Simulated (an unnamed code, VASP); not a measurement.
# ScAlN2 in two plane-wave programs, part 2 of 2

Wanted: the spread between two codes on one cell, functional and k mesh. The cell is generated by rule, not measured, and may not be a known phase. The cell is taken from a series of runs on this material, whose earlier steps may have relaxed, scaled, displaced or heated it; both programs get it as it stands.

VASP 6.6.1 and the unnamed code.

So far. Step 2 (VASP: single point, HSE06): The run ends at a pressure of 1.26 GPa, with forces up to 0.21 eV/Å.

The structure was built from a prototype and need not be the compound's stable phase.

### 3. The unnamed code: single point, HSE06

Level of this step: the unnamed code beside VASP: Kohn-Sham DFT, plane waves, HSE06 (unnamed code).

The unnamed code runs on its PAW soft_1 files.

The same cell, functional and mesh now go to the unnamed code, which takes its cutoff from its data sets.

input.yaml

```yaml
crystal:
  lattice:
    - [3.3046644441, 0.0, 0.0]
    - [-1.6523322221, 2.8619233596, 0.0]
    - [0.0, 0.0, 10.3503616117]
  atoms:
    - { symbol: Al, position: [0.3333333333, 0.6666666667, 0.0286679876] }
    - { symbol: "N", position: [0.3333333333, 0.6666666667, 0.2120668889] }
    - { symbol: Al, position: [0.6666666667, 0.3333333333, 0.2578515537] }
    - { symbol: "N", position: [0.6666666667, 0.3333333333, 0.4398211601] }
    - { symbol: Sc, position: [0.3333333333, 0.6666666667, 0.5020872234] }
    - { symbol: "N", position: [0.3333333333, 0.6666666667, 0.7066040052] }
    - { symbol: Sc, position: [0.6666666667, 0.3333333333, 0.7734047555] }
    - { symbol: "N", position: [0.6666666667, 0.3333333333, 0.980012854] }
kpoints:
  mp_grid: { grid: [6, 6, 2] }
  band_path:
    path:
      - [0.0, 0.0, 0.0]
      - [0.5, 0.0, 0.0]
      - [0.33333333, 0.33333333, 0.0]
      - [0.0, 0.0, 0.5]
      - [0.5, 0.0, 0.5]
      - [0.33333333, 0.33333333, 0.5]
    npoints: 1
hamiltonian:
  xc: hse06
  pseudopotentials: { kind: paw, paw: { folder: soft_1 } }
scf:
  occupations: { method: fixed }
  n_extra_bands: 6
output:
  eigenvalues: true
```

Run with:

```console
$ dft run input.yaml --threads 8 --pin off --max-ram 17510MiB --backend cpu --events-out ev --progress --plain --runs-dir out
```

Numbers of over 12 decimals in the logs are rounded to 6 here.

The program printed:

```text
scf.n_extra_bands = 6 over 24 filled bands (N_el = 48.0): the run solves 30 bands
Engine: dft, aarch64-unknown-linux-gnu
Pseudopotentials: kind: paw
Pseudopotential: Al, paw, valence charge 3, recommended cutoff 420 eV (normal), soft_1/Al.paw
Pseudopotential: N, paw, valence charge 5, recommended cutoff 420 eV (normal), soft_1/N.paw
Pseudopotential: Sc, paw, valence charge 11, recommended cutoff 420 eV (normal), soft_1/Sc.paw
Functional definition: HSE06
  parameter a = 0.25
  parameter omega = 0.11/bohr
  exchange = pbe_x - a*pbe_x_sr(omega) + a*exact_x_sr(omega)
  correlation = pbe_c
davidson cushion auto → on  (no smearing: the cushion is to keep the highest requested band from converging to the state above it; pin scf.eigensolver.cushion to override)
Crystal: 8 atoms, lattice volume = 97.891 Å³
Basis set: ecut = 420 eV, 1943 PW (Γ)
Bands: 30, of which v1, the nominal top of the filled ones, is band 24 counted from 1 (23 counted from 0)
Symmetry: 6 space group operations
Space group: P3m1 (ITA 156), of the structure as read, at distance tolerance 4.6e-5 Å
k-points: 14 of 72 (time reversal used)
Non-local potential: Al, projectors of the file, l = 0: 2, l = 1: 2, l = 2: 1
Non-local potential: N, projectors of the file, l = 0: 2, l = 1: 2, l = 2: 1
Non-local potential: Sc, projectors of the file, l = 0: 3, l = 1: 2, l = 2: 3, l = 3: 1
PAW form: soft (Blöchl's): semilocal exchange-correlation on the pseudo side does not see the compensation charge
PAW frozen core: Al, regenerated for the run's functional, and the local potential with it (the file was generated under x = pbe(κ = 0.804, μ = 0.219515), c = pbe(β = 0.066725))
PAW frozen core: N, regenerated for the run's functional, and the local potential with it (the file was generated under x = pbe(κ = 0.804, μ = 0.219515), c = pbe(β = 0.066725))
PAW frozen core: Sc, regenerated for the run's functional, and the local potential with it (the file was generated under x = pbe(κ = 0.804, μ = 0.219515), c = pbe(β = 0.066725))
PAW one-centre angular grid: Al, 110 points (default); XC on 64 Gauss nodes
PAW one-centre angular grid: N, 110 points (default); XC on 64 Gauss nodes
PAW one-centre angular grid: Sc, 590 points (default); XC on 96 Gauss nodes
Initial density: superposition of atomic densities (chi_scale 0.1, normalization cell, long waves 73 % of neutral atoms (reshape's long-wave potential 1.73 eV rms, cloud 2.41 Å wide))
Initial wavefunctions: pseudopotential atomic-orbital guess
Functional: x = pbe(κ = 0.804, μ = 0.219515), c = pbe(β = 0.066725), warm-up for x = pbe(κ = 0.804, μ = 0.219515) + 0.25 (exact − pbe) at short range (hse, ω = 0.207870 Å⁻¹), c = pbe(β = 0.066725); HSE06 as pw.x's `hse` composes it (authors' and Libxc's form: `xc: wpbeh`)
SCF iter   1: F=—  HF=-6898.707578 eV  |F-HF|=—  |Δ(HF+E_count)|=         —  Δρ=1.02e-1  dr2=1.72e1  ethr=1.00e-1  ⟨swp⟩=3.2  Hψ=1328  notcnv=0
preconditioner: auto → none  [insulator: Δε(μ)=1.513 eV  Ē_g=8.678 eV  n_scr=24 (ndim 8)  ℏωp=21.2 eV  f_vac=0.000]
SCF iter   2: F=—  HF=-6896.306092 eV  |F-HF|=—  |Δ(HF+E_count)|=    2.40e0  Δρ=8.80e-2  dr2=1.25e1  ethr=3.59e-2  ⟨swp⟩=5.0  Hψ=1358  notcnv=0  defer=1
SCF iter   3: F=—  HF=-6894.406420 eV  |F-HF|=—  |Δ(HF+E_count)|=    1.90e0  Δρ=3.44e-2  dr2=2.11e0  ethr=2.60e-2  ⟨swp⟩=3.9  Hψ=1153  notcnv=0
SCF iter   4: F=—  HF=-6894.082384 eV  |F-HF|=—  |Δ(HF+E_count)|=   3.24e-1  Δρ=1.69e-2  dr2=2.37e-1  ethr=4.40e-3  ⟨swp⟩=3.2  Hψ=1041  notcnv=0
SCF iter   5: F=—  HF=-6894.081872 eV  |F-HF|=—  |Δ(HF+E_count)|=   5.12e-4  Δρ=8.61e-3  dr2=6.66e-2  ethr=4.93e-4  ⟨swp⟩=3.9  Hψ=1150  notcnv=0
SCF iter   6: F=—  HF=-6894.074467 eV  |F-HF|=—  |Δ(HF+E_count)|=   7.41e-3  Δρ=2.10e-3  dr2=8.46e-3  ethr=1.39e-4  ⟨swp⟩=3.9  Hψ=1098  notcnv=0
SCF iter   7: F=—  HF=-6894.073676 eV  |F-HF|=—  |Δ(HF+E_count)|=   7.91e-4  Δρ=7.37e-4  dr2=1.37e-3  ethr=1.76e-5  ⟨swp⟩=4.0  Hψ=1130  notcnv=0
iter 8 solved again at ethr=2.01e-7 eV; its pass at ethr=2.85e-6 eV (dr2=9.63e-5 eV) is discarded
SCF iter   8: F=-6894.073471 eV  HF=-6894.073489 eV  |F-HF|=1.81e-5  |Δ(HF+E_count)|=   1.87e-4  Δρ=4.06e-4  dr2=9.95e-5  ethr=2.01e-7  ⟨swp⟩=3.4  Hψ=2076  notcnv=0
SCF 1 stopped early in 8 iterations: F = -6894.073471 eV  dr2 = 9.95e-5
  greatest PAW one-centre occupation: 0.998 electrons in one spin orbital (limit 2), on the Sc atom at site 6 (counted from 0), in its partial waves of l = 0
Initial density: handed on by an earlier stage of this run
Initial wavefunctions: those handed on with the density
Functional: x = pbe(κ = 0.804, μ = 0.219515) + 0.25 (exact − pbe) at short range (hse, ω = 0.207870 Å⁻¹), c = pbe(β = 0.066725); HSE06 as pw.x's `hse` composes it (authors' and Libxc's form: `xc: wpbeh`)
Exchange kernel: α = 0.2500, screened, ω = 0.2079 Å⁻¹, Wigner–Seitz truncation, v(0) = 1044.9073 eV·Å³, q-mesh 6×6×2, nearest image of the exchange supercell L = 19.83 Å, pair-density grid 18×18×48, without the augmentation charges, whose exchange is taken in its separable form by FFT convolution over the k-point mesh (sized by the pseudopotential files, 20×20×72 at the most), smooth part of the exact exchange by density-matrix convolution
Frozen-core exchange: fock
SCF iter   1: F=—  HF=-6895.443124 eV  |F-HF|=—  |Δ(HF+E_count)|=         —  Δρ=1.17e-2  dr2=2.12e-1  ethr=2.07e-6  ⟨swp⟩=8.5  Hψ=2562  notcnv=0
preconditioner: auto → none  [insulator: Δε(μ)=4.687 eV  Ē_g=11.494 eV  n_scr=24 (ndim 8)  ℏωp=21.2 eV  f_vac=0.000]
[...]
SCF iter   4: F=—  HF=-6895.409078 eV  |F-HF|=—  |Δ(HF+E_count)|=   5.91e-3  Δρ=1.03e-3  dr2=1.60e-3  ethr=2.07e-6  ⟨swp⟩=4.9  Hψ=1565  notcnv=0
SCF iter   5: F=—  HF=-6895.408710 eV  |F-HF|=—  |Δ(HF+E_count)|=   3.68e-4  Δρ=3.48e-4  dr2=3.30e-4  ethr=2.07e-6  ⟨swp⟩=4.0  Hψ=1166  notcnv=0
SCF iter   6: F=—  HF=-6895.410283 eV  |F-HF|=—  |Δ(HF+E_count)|=   1.57e-3  Δρ=6.60e-4  dr2=7.15e-4  ethr=3.68e-7  ⟨swp⟩=4.9  Hψ=1535  notcnv=0
SCF iter   7: F=—  HF=-6895.410109 eV  |F-HF|=—  |Δ(HF+E_count)|=   1.74e-4  Δρ=1.49e-4  dr2=5.92e-5  ethr=3.68e-7  ⟨swp⟩=3.9  Hψ=1261  notcnv=0
SCF iter   8: F=-6895.410093 eV  HF=-6895.410096 eV  |F-HF|=2.44e-6  |Δ(HF+E_count)|=   1.30e-5  Δρ=2.70e-5  dr2=7.15e-6  ethr=1.14e-7  ⟨swp⟩=3.2  Hψ=1080  notcnv=0
SCF 2 stopped early in 8 iterations: F = -6895.410093 eV  dr2 = 7.15e-6
hybrid outer 1: dexx = +4.060e-2 eV, tail = 6.97e-5 eV
Exchange kernel: α = 0.2500, screened, ω = 0.2079 Å⁻¹, Wigner–Seitz truncation, v(0) = 1044.9073 eV·Å³, q-mesh 6×6×2, nearest image of the exchange supercell L = 19.83 Å, pair-density grid 18×18×48, without the augmentation charges, whose exchange is taken in its separable form by FFT convolution over the k-point mesh (sized by the pseudopotential files, 20×20×72 at the most), smooth part of the exact exchange by density-matrix convolution
Frozen-core exchange: fock
SCF iter   1: F=—  HF=-6895.409632 eV  |F-HF|=—  |Δ(HF+E_count)|=         —  Δρ=1.22e-4  dr2=1.82e-5  ethr=7.26e-7  ⟨swp⟩=4.8  Hψ=1179  notcnv=0
preconditioner: auto → none  [insulator: Δε(μ)=4.424 eV  Ē_g=11.238 eV  n_scr=24 (ndim 8)  ℏωp=21.2 eV  f_vac=0.000]
iter 2 solved again at ethr=7.04e-10 eV; its pass at ethr=3.71e-8 eV (dr2=3.38e-7 eV) is discarded
SCF iter   2: F=—  HF=-6895.409627 eV  |F-HF|=—  |Δ(HF+E_count)|=   5.41e-6  Δρ=2.17e-5  dr2=5.15e-7  ethr=7.04e-10  ⟨swp⟩=3.4  Hψ=2268  notcnv=0
SCF iter   3: F=—  HF=-6895.409629 eV  |F-HF|=—  |Δ(HF+E_count)|=   1.85e-6  Δρ=1.98e-5  dr2=3.24e-7  ethr=7.04e-10  ⟨swp⟩=6.1  Hψ=1559  notcnv=0
SCF iter   4: F=-6895.409629 eV  HF=-6895.409629 eV  |F-HF|=4.49e-9  |Δ(HF+E_count)|=   8.53e-8  Δρ=4.00e-6  dr2=1.62e-8  ethr=6.60e-10  ⟨swp⟩=3.8  Hψ=1121  notcnv=0
SCF 3 converged in 4 iterations: F = -6895.409629 eV  dr2 = 1.62e-8
hybrid outer 2: dexx = +2.367e-6 eV, tail = 5.68e-8 eV, Δε = 4.39e-3 eV (about 1.30e-4 eV left of the loop's levels)
the search or the solves at the SCF's close seem to have found levels that the self-consistency loop had missed (the run counts 3). By its estimate they hold under 1e-12 electrons; where the run keeps them, the occupations were computed again with them
NSCF: frozen V_eff on 6 k-points
hybrid SCF converged: 2 outer / 12 inner (+8 warm-up), last move |dexx| = 2.37e-6 eV, tail = 5.68e-8 eV
Stability not checked: this state was not tested for a lower state beside it, because the functional holds exact exchange (a hybrid, or Hartree-Fock), whose exchange loop this test does not read (fock_operator; see scf.lower_state_search)
Free energy (F): -6895.409629 eV
Frozen-core exchange: fock
Harris-Foulkes:  -6895.409629 eV  (|F-HF|=4.49e-9)
Internal energy: -6895.409629 eV  (E = F + TS)
E sigma→0 (E₀):  -6895.409629 eV
Fermi energy:    7.018881 eV
--- Per-component energies (eV) ---
  E_band       = -347.813258
  E_kinetic    = 990.568185
  E_local      = -3181.044331  (includes V_loc(G=0)·N_el)
  E_nonlocal   = 431.631923
  E_hartree    = 1252.131232
  E_xc         = -398.033780
  E_vxc        = -465.085018  (∫ρ·V_xc dr)
  E_exx        = -130.736629  (= α·E_x^exact, valence–valence)
  E_paw        = -3393.549834  (= ΣΔE_a)
  E_vpaw       = -366.677814  (= ΣTr[D̂ρ^β])
  E_aug_tail   = 0.003592  (compensation charges beyond the density's cutoff)
  E_ewald      = -2465.876525
  E_core_change = -0.503461  (= ΣΔE_core)
  E_smearing   = -0.000000  (= −TS)
  E_closure    = 0.000000  (closes the sum)
  Σ components = -6895.409629   (vs F -6895.409629, Δ=-9.09e-13)
--- Band table (eV; the first three rows and the last of 14) ---
  k-point 0: bands = [... 20 lower, 6.0525, 6.5647, 6.5647, 6.8047, 11.7573, 13.3359, 13.5892, 13.5892, ... 2 higher]
  k-point 1: bands = [... 20 lower, 6.0824, 6.5358, 6.5554, 6.5554, 12.1133, 13.1099, 13.6002, 13.6002, ... 2 higher]
  k-point 2: bands = [... 20 lower, 5.9326, 5.9409, 6.5112, 6.9087, 12.7748, 12.9635, 13.4775, 13.8397, ... 2 higher]
  k-point 13: bands = [... 20 lower, 6.2141, 6.4166, 6.6024, 6.9457, 11.4392, 12.0001, 13.0308, 13.0423, ... 2 higher]
```

The job ended after 47 s (8 threads of Arm Neoverse N1, shared host; peak memory 2.1 GiB).

The column dr2 measures how far the density is from self-consistency, as an energy; F and HF (Harris–Foulkes) agree once it is small.

### 4. Side by side

Known differences besides the potentials themselves: exact exchange at q = 0 is treated differently, which shows on coarse meshes; VASP keeps PBE cores, the unnamed code makes them for the functional; fixed occupations in the unnamed code, narrow Gaussian smearing in VASP; the cutoff is 420 eV in the unnamed code and 520 eV in VASP; VASP takes a coarser grid for exact exchange (PRECFOCK = Fast). Total energies have different zeros and are not compared.

Compared:

| quantity | unnamed code | VASP | difference |
| --- | --- | --- | --- |
| gap on the k mesh (eV) | 4.420 | 4.409 | +0.012 |

A gap on the mesh is an upper bound, since the band edges may lie between its points.

### 5. What came out

```
difference in gap on the k mesh (single point, HSE06) : 0.012 eV
```

**Reading.** The difference in gap on the k mesh is 0.012 eV (single point, HSE06), within the 0.08 eV picked in this series as the mark of a large difference. Such differences can come from data sets, numerical settings and the points named under the comparisons, not from the functional's error against experiment.

[Lines on the potential files, build, host, timing and source positions are cut from VASP's logs without a mark.]

[Logs are printed without paths, hosts, clocks, repeated set-up lines and the standing remarks that a program may print on its own settings, such as how far it seeks lower states.]

[Hosts, paths, dates, database ids (printed as entryN), source tags and the programs' standing remarks are cut or masked in the printed files.]

[VASP runs that did not converge can be left out without a line of their own.]
